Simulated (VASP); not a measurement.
HfTe2: single point with PBE

Slab: HfTe2, a slab with vacuum.

```
Hf Te
1.0
     4.02919    0.00000    0.00000
    -2.01460    3.48938    0.00000
     0.00000    0.00000   31.35191
Hf Te
1 2
Direct
  0.00000 0.00000 0.28706
  0.33333 0.66667 0.34205
  0.66667 0.33333 0.23208
```

The cell was built by a generator and needn't be a form met in nature.

| Item | Value |
| --- | --- |
| Program | VASP 6.6.1 |
| Task | single point |
| Functional | PBE |
| Potentials or basis | VASP PAW PBE potentials, release 64 (Hf_pv, Te) |
| Cutoff | 520 eV |
| k mesh | 6 × 6 × 1 |
| Occupations | fermi-dirac, width 0.02 eV |
| Spin | no spin polarisation |
| Dipole correction | yes |
| Further INCAR settings | ALGO = Normal; EDIFF = 1e-06; NBANDS = 18 |

* Largest force: 0.224 eV/Å
* Band gap on the k mesh: none (metal or under the smearing width)
* Work function of the upper face: 4.72 eV
* Work function of the lower face: 4.72 eV

Forces on the atoms (eV/Å):
```
Hf   0.000  0.000  0.000
Te   0.000  0.000  0.224
Te   0.000  0.000 -0.224
```

Levels at points of the mesh, in eV from the Fermi level:
```csv
k point,band 7,band 8,band 9,band 10,band 11,band 12,band 13,band 14,band 15,band 16
"(0.00, 0.00, 0.00)",-2.33,-2.33,-1.37,0.07,0.07,0.74,0.74,0.98,3.69,4.05
"(0.50, 0.00, 0.00)",-3.69,-2.59,-2.38,-1.88,-1.31,-0.01,2.11,2.13,3.56,4.19
```

It took 4.1 min on 1 thread of Intel(R) Xeon(R) Platinum 8375C CPU @ 2.90GHz (Ice Lake) (shared host), peak memory 0.5 GiB.

Spin-orbit coupling is left out, which matters for the levels of Hf, Te.
